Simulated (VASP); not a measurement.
Computed with r2SCAN meta-GGA, VASP's PBE PAW potentials (set 64) (plane waves; VASP).

VASP input:

### POSCAR
```
Si
1
   -0.0000000000     2.5870335145     2.5870335145
    2.5870335145     0.0000000000     2.5870335145
    2.5870335145     2.5870335145     0.0000000000
Si
2
Direct
  0.0000000000   0.0000000000   1.0000000000
  0.2500000000   0.2500000000   0.2500000000
```

### INCAR
```
# general
SYSTEM =Si
PREC   =Accurate
ENCUT  =500
LREAL  =F
LASPH  =T

# electronic loop
EDIFF  =1E-6   # SCF stop (eV)
NELM   =100
ALGO   =Normal
LMIXTAU=T

# smearing
ISMEAR =0   # Gaussian
SIGMA  =0.05

# functional
METAGGA=R2SCAN

# ions
IBRION =2
NSW    =40   # most ionic steps
ISIF   =3   # ions, shape and volume
EDIFFG =-0.02
PSTRESS=200

# output
LWAVE  =F
LCHARG =F
```

**KPOINTS**
```
Automatic mesh
0
Gamma
9 9 9
0 0 0
```

POTCAR, in this order: Si (PBE.64 set). Program: vasp_std.

What VASP printed:

### OUTCAR
```
 ion  position               nearest neighbor table
   1  0.000  0.000  0.000-   2 2.24   2 2.24   2 2.24   2 2.24
   2  0.250  0.250  0.250-   1 2.24   1 2.24   1 2.24   1 2.24
  LATTYP: Found a face centered cubic cell.
 ALAT       =     5.1740670290
 Subroutine PRICEL returns:
 Original cell was already a primitive cell.
 Subroutine GETGRP returns: Found 48 space group operations
The static configuration has the point symmetry T_d .
 The point group associated with its full space group is O_h .
The dynamic configuration has the point symmetry T_d .
 Subroutine INISYM returns: Found 48 space group operations
 Subroutine IBZKPT returns following result:
 Found     35 irreducible k-points:

 Following reciprocal coordinates:
            Coordinates               Weight
  0.000000  0.000000  0.000000      1.000000
  0.111111  0.000000  0.000000      8.000000
  0.222222  0.000000  0.000000      8.000000
  0.333333  0.000000  0.000000      8.000000
  0.444444  0.000000  0.000000      8.000000
  0.111111  0.111111  0.000000      6.000000
  0.222222  0.111111  0.000000     24.000000
  0.333333  0.111111  0.000000     24.000000
...
```

File OSZICAR:
```
       N       E                     dE             d eps       ncg     rms          rms(c)
DAV:   1     0.683998683260E+00    0.68400E+00   -0.34714E+03   560   0.778E+02
DAV:   2    -0.182034505947E+02   -0.18887E+02   -0.18265E+02   888   0.888E+01
DAV:   3    -0.184153943916E+02   -0.21194E+00   -0.21194E+00   672   0.117E+01
DAV:   4    -0.184162972341E+02   -0.90284E-03   -0.90284E-03   960   0.856E-01
DAV:   5    -0.184162975940E+02   -0.35989E-06   -0.35988E-06   704   0.140E-02    0.715E+00
DAV:   6    -0.172628434490E+02    0.11535E+01   -0.18616E-01   712   0.355E+00    0.518E+00
DAV:   7    -0.183589677150E+02   -0.10961E+01   -0.90747E-01   576   0.496E+00    0.996E-01
DAV:   8    -0.168964684017E+02    0.14625E+01   -0.69216E-01   616   0.488E+00    0.139E+00
DAV:   9    -0.172307045526E+02   -0.33424E+00   -0.27201E-01   592   0.344E+00    0.175E-01
DAV:  10    -0.172409434016E+02   -0.10239E-01   -0.11001E-02   728   0.838E-01    0.900E-02
DAV:  11    -0.172404663501E+02    0.47705E-03   -0.12537E-03   624   0.284E-01    0.464E-02
DAV:  12    -0.172411692877E+02   -0.70294E-03   -0.23560E-04   640   0.163E-01    0.174E-02
DAV:  13    -0.172412732160E+02   -0.10393E-03   -0.22765E-04   592   0.158E-01    0.137E-02
DAV:  14    -0.172413118208E+02   -0.38605E-04   -0.35876E-05   672   0.564E-02    0.519E-03
DAV:  15    -0.172413146296E+02   -0.28088E-05   -0.40971E-06   704   0.273E-02    0.363E-03
DAV:  16    -0.172413149278E+02   -0.29814E-06   -0.17073E-06   616   0.157E-02
   1 F= -.12918610E+02 E0= -.12918610E+02  d E =-.129186E+02
```

**OUTCAR**
```
------------------------ aborting loop because EDIFF is reached ----------------------------------------
  FORCE on cell =-STRESS in cart. coord.  units (eV):
  Direction    XX          YY          ZZ          XY          YZ          ZX
  --------------------------------------------------------------------------------------
  Total        4.3157249      4.3157249      4.3157249      0.0000000      0.0000000     -0.0000000
  in kB      199.6770602    199.6770602    199.6770602      0.0000000      0.0000000     -0.0000000
  external PRESSURE =      -0.3229398 kB  Pullay stress =     200.0000000 kB
  volume of cell :       34.63
      direct lattice vectors                 reciprocal lattice vectors
     0.000000000  2.587033514  2.587033514    -0.193271559  0.193271559  0.193271559
     2.587033514  0.000000000  2.587033514     0.193271559 -0.193271559  0.193271559
     2.587033514  2.587033514  0.000000000     0.193271559  0.193271559 -0.193271559
 POSITION                                       TOTAL-FORCE (eV/Angst)
 -----------------------------------------------------------------------------------
      0.00000      0.00000      0.00000         0.000000      0.000000      0.000000
      1.29352      1.29352      1.29352        -0.000000     -0.000000     -0.000000
 -----------------------------------------------------------------------------------
    total drift:                                0.000000      0.000000      0.000000
  FREE ENERGIE OF THE ION-ELECTRON SYSTEM (eV)
  ---------------------------------------------------
  free  energy   TOTEN  =       -17.2413149278 eV

  energy  without entropy=      -17.2413149278  energy(sigma->0) =      -17.24131493
  enthalpy is  TOTEN    =       -12.9186101730 eV   P V=        4.3227047548

 reached required accuracy - stopping structural energy minimisation
```
(Selected blocks of OUTCAR.)

### OUTCAR
```
 val. band max:        7.3210475655   @ k =   0.0000   0.0000   0.0000

 cond. band min:       7.8051802070   @ k =   0.4444   0.4444   0.0000


 Fermi energy:         7.5747940689

 k-point     1 :       0.0000    0.0000    0.0000
  band No.  band energies     occupation
      1      -6.3100      2.00000
      2       7.3210      2.00000
      3       7.3210      2.00000
      4       7.3210      2.00000
      5      10.1312      0.00000
      6      10.1312      0.00000
      7      10.1312      0.00000
      8      13.1881      0.00000

 k-point     2 :       0.1111    0.0000    0.0000
  band No.  band energies     occupation
      1      -6.1182      2.00000
      2       5.8720      2.00000
      3       7.0311      2.00000
      4       7.0311      2.00000
      5      10.4348      0.00000
      6      10.5581      0.00000
      7      10.5582      0.00000
      8      14.0406      0.00000

 k-point     3 :       0.2222    0.0000    0.0000
  band No.  band energies     occupation
      1      -5.5524      2.00000
      2       3.5044      2.00000
      3       6.5292      2.00000
      4       6.5292      2.00000
      5      10.2702      0.00000
      6      11.1383      0.00000
      7      11.1383      0.00000
      8      14.8340      0.00000

 k-point     4 :       0.3333    0.0000    0.0000
  band No.  band energies     occupation
      1      -4.6590      2.00000
      2       1.2668      2.00000
      3       6.1390      2.00000
      4       6.1390      2.00000
      5       9.9675      0.00000
      6      11.0778      0.00000
      7      11.0778      0.00000
      8      16.0170      0.00000

 k-point     5 :       0.4444    0.0000    0.0000
  band No.  band energies     occupation
      1      -3.6674      2.00000
      2      -0.4226      2.00000
      3       5.9391      2.00000
      4       5.9391      2.00000
      5       9.7880      0.00000
      6      10.8378      0.00000
      7      10.8378      0.00000
...
```

The compound is Si in the diamond structure. It was relaxed first under an external pressure of 20 GPa.
